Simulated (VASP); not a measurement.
# LaBr (R-3m) in VASP: single point with r2SCAN

Aim: the single point of LaBr with r2SCAN.

Everything below comes from runs of VASP 6.6.1. Logs are shortened: lines on timing, memory, paths and dates and some standing lists are left out, and cuts for length are marked.

## 1. The cell of the first run

The structure is trigonal, space group R-3m (No. 166). Conventional cell: a = 4.247 Å, b = 4.247 Å, c = 28.566 Å, α = 90.00°, β = 90.00°, γ = 120.00°. La (site symmetry 3m) has 3 Br at 3.01 Å and 3 La at 3.96 Å within 4.0 Å. Within 4.0 Å of Br (site symmetry 3m) lie 3 La at 3.01 Å and 3 Br at 3.81 Å.

## 2. Single point, r2SCAN

POSCAR reads:

```
LaBr
1.0
    4.2467990000      0.0000000000      0.0000000000
   -2.1233990000      3.6778400000      0.0000000000
   -2.1233990000      1.2259470000      9.5219860000
La Br
2 2
Direct
    0.2210100000      0.7789900000      0.6630300000
    0.7789900000      0.2210100000      0.3369700000
    0.3843000000      0.6157000000      0.1529000000
    0.6157000000      0.3843000000      0.8471000000
```

INCAR.step1 reads:

```
SYSTEM = LaBr
  ALGO = Normal
  EDIFF = 1E-4
  ENCUT = 520
  GGA = PE
  ISMEAR = 1
  LASPH = .TRUE.
  LCHARG = .FALSE.
  LREAL = .FALSE.
  LWAVE = .TRUE.
  NBANDS = 26
  NELM = 100
  PREC = Accurate
  SIGMA = 0.0111
```

INCAR.step2 reads:

```
SYSTEM = LaBr
  ALGO = Normal
  EDIFF = 1E-6
  ENCUT = 520
  ISIF = 2
  ISMEAR = 1
  ISTART = 1
  LASPH = .TRUE.
  LCHARG = .FALSE.
  LMIXTAU = .TRUE.
  LREAL = .FALSE.
  LWAVE = .FALSE.
  METAGGA = R2SCAN
  NBANDS = 26
  NELM = 100
  PREC = Accurate
  SIGMA = 0.0111
```

KPOINTS reads:

```
k-points
0
G
  8 8 8
  0 0 0
```

Potentials or basis: VASP PAW PBE potentials, release 64 (La, Br).

The run is started by

```console
$ cat potpaw_PBE.64/La/POTCAR potpaw_PBE.64/Br/POTCAR > POTCAR
$ cp INCAR.step1 INCAR
$ mpirun -np 1 vasp_std > vasp.out
$ cp INCAR.step2 INCAR
$ mpirun -np 1 vasp_std > vasp.out
```

OUTCAR:

```text
SYSTEM = LaBr
   EDIFF = 1E-6
   ENCUT = 520
   ISIF = 2
   ISMEAR = 1
   ISTART = 1
   LASPH = .TRUE.
   LREAL = .FALSE.
   METAGGA = R2SCAN
   NELM = 100
   PREC = Accurate

 ion  position               nearest neighbor table
   1  0.221  0.779  0.663-   4 3.01   4 3.01   4 3.01
   2  0.779  0.221  0.337-   3 3.01   3 3.01   3 3.01
   3  0.384  0.616  0.153-   2 3.01   2 3.01   2 3.01
   4  0.616  0.384  0.847-   1 3.01   1 3.01   1 3.01

  LATTYP: Found a trigonal (rhomboedric) cell.
 ALAT       =     9.8325986732
 COS(alpha) =     0.9067266458

  Lattice vectors:

 A1 = (   0.0000000000,  -2.4518930000,   9.5219860000)
 A2 = (   2.1234000000,   1.2259470000,   9.5219860000)
 A3 = (  -2.1233990000,   1.2259470000,   9.5219860000)

Analysis of symmetry for initial positions (statically):
=====================================================================
 Subroutine PRICEL returns:
 Original cell was already a primitive cell.

 Routine SETGRP: Setting up the symmetry group for a
 trigonal (rhombohedral) supercell.

 Subroutine GETGRP returns: Found 12 space group operations
 (whereof 12 operations were pure point group operations)
 out of a pool of 12 trial point group operations.

The static configuration has the point symmetry D_3d.

Analysis of symmetry for dynamics (positions and initial velocities):
=====================================================================
 Subroutine PRICEL returns:
 Original cell was already a primitive cell.

 Routine SETGRP: Setting up the symmetry group for a
 trigonal (rhombohedral) supercell.

 Subroutine GETGRP returns: Found 12 space group operations
 (whereof 12 operations were pure point group operations)
 out of a pool of 12 trial point group operations.

The dynamic configuration has the point symmetry D_3d.

 Subroutine INISYM returns: Found 12 space group operations
 (whereof 12 operations are pure point group operations),
 and found     1 'primitive' translations

----------------------------------------------------------------------------------------

                                     Primitive cell

  volume of cell :     148.7243

  direct lattice vectors                    reciprocal lattice vectors
     4.246799000  0.000000000  0.000000000     0.235471469  0.135949330  0.035006690
    -2.123399000  3.677840000  0.000000000     0.000000000  0.271898723 -0.035006712
    -2.123399000  1.225947000  9.521986000     0.000000000  0.000000000  0.105020108

  length of vectors
     4.246799000  4.246802371  9.832598169     0.274143213  0.274143002  0.105020108

  position of ions in fractional coordinates (direct lattice)
     0.221010000  0.778990000  0.663030000
     0.778990000  0.221010000  0.336970000
     0.384300000  0.615700000  0.152900000
     0.615700000  0.384300000  0.847100000

  ion indices of the primitive-cell ions
   primitive index   ion index
                 1           1
                 2           2
                 3           3
                 4           4

----------------------------------------------------------------------------------------

 KPOINTS: k-points

Automatic generation of k-mesh.
 Grid dimensions read from file:
 generate k-points for:    8    8    8

 Generating k-lattice:

  Cartesian coordinates                     Fractional coordinates (reciprocal lattice)
     0.029433934  0.016993666  0.004375836     0.125000000  0.000000000  0.000000000
     0.000000000  0.033987340 -0.004375839     0.000000000  0.125000000  0.000000000
     0.000000000  0.000000000  0.013127514     0.000000000  0.000000000  0.125000000

  Length of vectors
     0.034267902  0.034267875  0.013127514

  Shift w.r.t. Gamma in fractional coordinates (k-lattice)
     0.000000000  0.000000000  0.000000000

 Subroutine IBZKPT returns following result:
 ===========================================

 Found     65 irreducible k-points:

 Following reciprocal coordinates:
            Coordinates               Weight
  0.000000  0.000000  0.000000      1.000000
  0.125000 -0.000000 -0.000000      6.000000
  0.250000 -0.000000 -0.000000      6.000000
  0.375000  0.000000 -0.000000      6.000000
  0.500000 -0.000000 -0.000000      3.000000
  0.125000  0.125000  0.000000      6.000000
[... 16 lines left out ...]
  0.125000 -0.000000  0.125000      6.000000
  0.250000 -0.000000  0.125000      6.000000
 [... further k-points ...]
   k-points           NKPTS =     65   k-points in BZ     NKDIM =     65   number of bands    NBANDS=     26
   number of dos      NEDOS =    301   number of ions     NIONS =      4
   total plane-waves  NPLWV =  81920
   dimension x,y,z NGX =    32 NGY =   32 NGZ =   80
   dimension x,y,z NGXF=    64 NGYF=   64 NGZF=  160
   ions per type =               2   2
   NGX,Y,Z   is equivalent  to a cutoff of  12.53, 12.53, 13.53 a.u.
   NGXF,Y,Z  is equivalent  to a cutoff of  25.05, 25.05, 27.05 a.u.
 SYSTEM =  LaBr
   PREC   = accura    normal or accurate (medium, high low for compatibility)
   ISTART =      1    job   : 0-new  1-cont  2-samecut
   ICHARG =      0    charge: 1-file 2-atom 10-const
   ISPIN  =      1    spin polarized calculation?
   LNONCOLLINEAR =      F non collinear calculations
   LSORBIT =      F    spin-orbit coupling
   LASPH  =      T    aspherical Exc in radial PAW
   ENCUT  =  520.0 eV  38.22 Ry    6.18 a.u.   7.90  7.90 18.28*2*pi/ulx,y,z
   NELM   =    100;   NELMIN=  2; NELMDL=  0     # of ELM steps
   EDIFF  = 0.1E-05   stopping-criterion for ELM
   LREAL  =      F    real-space projection
   EDIFFG = 0.1E-04   stopping-criterion for IOM
   NSW    =      0    number of steps for IOM
   IBRION =     -1    ionic relax: 0-MD 1-quasi-New 2-CG
   NFREE  =      0    steps in history (QN), initial steepest desc. (CG)
   ISIF   =      2    stress and relaxation
   ISYM   =      2    0-nonsym 1-usesym 2-fastsym
   POTIM  = 0.5000    time-step for ionic-motion
   TEBEG  =    0.0;   TEEND  =   0.0 temperature during run
   PSTRESS=    0.0 pullay stress
   NELECT =      36.0000    total number of electrons
   NUPDOWN=      -1.0000    fix difference up-down
   EMIN   =  10.00;   EMAX   =-10.00  energy-range for DOS
   EFERMI =   0.00;   METHOD = LEGACY
   ISMEAR =     1;   SIGMA  =   0.01  broadening in eV -4-tet -1-fermi 0-gaus
   EFERMI_NEDOS =   21; number of points for ismear=-14 and -15
   IALGO  =     38    algorithm
   IMIX   =      4    mixing-type and parameters
     AMIX     =   0.40;   BMIX     =  1.00
     AMIX_MAG =   1.60;   BMIX_MAG =  1.00
  volume/ion in A,a.u.               =      37.18       250.91
  Fermi-wavevector in a.u.,A,eV,Ry     =   1.020270  1.928030 14.162987  1.040950
  Thomas-Fermi vector in A             =   2.153830
   LORBIT       =      0    0 simple, 1 ext, 2 COOP (PROOUT), +10 PAW based schemes
   METAGGA = R2SCAN    functional components
   LHFCALC =     F    Hartree Fock is set to
   AEXX    =    0.0000 exact exchange contribution
   IVDW    =     0    specifies the selected vdW correction
   LEPSILON=     F    determine dielectric tensor
   LRPA    =     F    only Hartree local field effects (RPA)
 non-spin polarized calculation
 Methfessel and Paxton  Order N= 1 SIGMA  =   0.01
  energy-cutoff  :      520.00
  volume of cell :      148.72
 maximum number of plane-waves:      4034
   NGX = 15   NGY = 15   NGZ = 37

 number of electron      35.9999996 magnetization

 Free energy of the ion-electron system (eV)
  ---------------------------------------------------
  ext. energy  EPLUGINS =         0.00000000
  ---------------------------------------------------
  free energy    TOTEN  =       -91.47298988 eV

  energy without entropy =      -91.47291030  energy(sigma->0) =      -91.47296336

 E-fermi :   5.1355     XC(G=0):  -9.0072

 val. band max:        5.1343109558   @ k =   0.5000  -0.0000   0.1250
 cond. band min:       5.1398978642   @ k =   0.2500   0.5000   0.2500
 fundamental gap:      0.0055869083
 Fermi energy:         5.1355018862

 k-point     1 :       0.0000    0.0000    0.0000
  band No.  band energies     occupation
      1     -29.4657      2.00000
      2     -29.4158      2.00000
      3     -13.4367      2.00000
      4     -13.1375      2.00000
      5     -12.5708      2.00000
      6     -12.5708      2.00000
[... 18 lines left out ...]
     25       6.8340      0.00000
     26       6.8345      0.00000

 k-point     2 :       0.1250   -0.0000   -0.0000
  band No.  band energies     occupation
      1     -29.4591      2.00000
      2     -29.4125      2.00000
      3     -13.3950      2.00000
      4     -13.1764      2.00000
      5     -12.6376      2.00000
      6     -12.5889      2.00000
[... 18 lines left out ...]
     25       6.8287      0.00000
     26       6.8387      0.00000

 k-point     3 :       0.2500   -0.0000   -0.0000
  band No.  band energies     occupation
      1     -29.4425      2.00000
      2     -29.4052      2.00000
      3     -13.3287      2.00000
      4     -13.2620      2.00000
      5     -12.8451      2.00000
      6     -12.6306      2.00000
[... 18 lines left out ...]
     25       6.8201      0.00000
     26       6.8214      0.00000

 k-point     4 :       0.3750    0.0000   -0.0000
  band No.  band energies     occupation
      1     -29.4240      2.00000
      2     -29.3995      2.00000
      3     -13.3948      2.00000
      4     -13.3290      2.00000
      5     -12.8444      2.00000
      6     -12.6705      2.00000
[... 18 lines left out ...]
     25       6.8212      0.00000
     26       6.8478      0.00000
[... 496 lines left out ...]
      1     -29.4657      2.00000
      2     -29.4158      2.00000
      3     -13.4294      2.00000
      4     -13.1482      2.00000
      5     -12.5708      2.00000
      6     -12.5708      2.00000
[... 18 lines left out ...]
     25       6.8356      0.00000
     26       6.8381      0.00000

 k-point    23 :       0.1250   -0.0000    0.1250
  band No.  band energies     occupation
      1     -29.4591      2.00000
      2     -29.4125      2.00000
      3     -13.3830      2.00000
      4     -13.1918      2.00000
      5     -12.6379      2.00000
      6     -12.5888      2.00000
[... 18 lines left out ...]
     25       6.7660      0.00000
     26       6.8234      0.00000

 k-point    24 :       0.2500   -0.0000    0.1250
  band No.  band energies     occupation
      1     -29.4424      2.00000
      2     -29.4052      2.00000
      3     -13.3080      2.00000
      4     -13.2831      2.00000
      5     -12.8454      2.00000
      6     -12.6306      2.00000
[... 18 lines left out ...]
     25       6.8158      0.00000
     26       6.8173      0.00000

 [... further k-points ...]

------------------------ aborting loop because EDIFF is reached ----------------------------------------

  FORCE on cell =-STRESS in cart. coord.  units (eV):
  Direction    XX          YY          ZZ          XY          YZ          ZX
  --------------------------------------------------------------------------------------
  -------------------------------------------------------------------------------------
  Total       -0.1909410     -0.1909415      1.2803065     -0.0000000      0.0000000      0.0000000
  in kB       -2.0569693     -2.0569739     13.7924827     -0.0000003      0.0000005      0.0000005
  external PRESSURE =       3.2261798 kB  Pullay stress =       0.0000000 kB

 VOLUME and BASIS-vectors are now :
 -----------------------------------------------------------------------------
  energy-cutoff  :      520.00
  volume of cell :      148.72
      direct lattice vectors                 reciprocal lattice vectors
     4.246799000  0.000000000  0.000000000     0.235471469  0.135949330  0.035006690
    -2.123399000  3.677840000  0.000000000     0.000000000  0.271898723 -0.035006712
    -2.123399000  1.225947000  9.521986000     0.000000000  0.000000000  0.105020108

 POSITION                                       TOTAL-FORCE (eV/Angst)
 -----------------------------------------------------------------------------------
     -2.12340      3.67784      6.31336        -0.000000     -0.000000     -0.797712
      2.12340      1.22595      3.20862         0.000000      0.000000      0.797712
      0.00000      2.45189      1.45591        -0.000000     -0.000000     -0.383515
      0.00000      2.45189      8.06607         0.000000      0.000000      0.383515
 -----------------------------------------------------------------------------------
    total drift:                                0.000000      0.000000     -0.000000

  FREE ENERGIE OF THE ION-ELECTRON SYSTEM (eV)
  ---------------------------------------------------
  free  energy   TOTEN  =       -91.4729898842 eV

  energy  without entropy=      -91.4729102991  energy(sigma->0) =      -91.47296336
```

Run time: 24 min. Hardware: 1 thread of Intel Xeon Platinum 8259CL at 2.50GHz (Skylake/Cascade Lake), shared host; peak memory 0.49 GiB.

What came out:

```yaml
Free_energy: -91.4730 eV
Pressure: 0.3 GPa
Largest_force: 0.798 eV/Å
Band_gap_on_the_k_mesh: zero (filled and empty bands overlap)
```

Forces in eV/Å, atoms in the order of the input:
```
La   0.000  0.000 -0.798
La   0.000  0.000  0.798
Br   0.000  0.000 -0.384
Br   0.000  0.000  0.384
```

Stress tensor (GPa, compression positive):
```
-0.21  0.00  0.00
 0.00 -0.21  0.00
 0.00  0.00  1.38
```

Caveat: the PAW data sets were made with another functional, which shifts forces and pressure a little; spin-orbit coupling is left out, which moves the levels of the heavy elements.
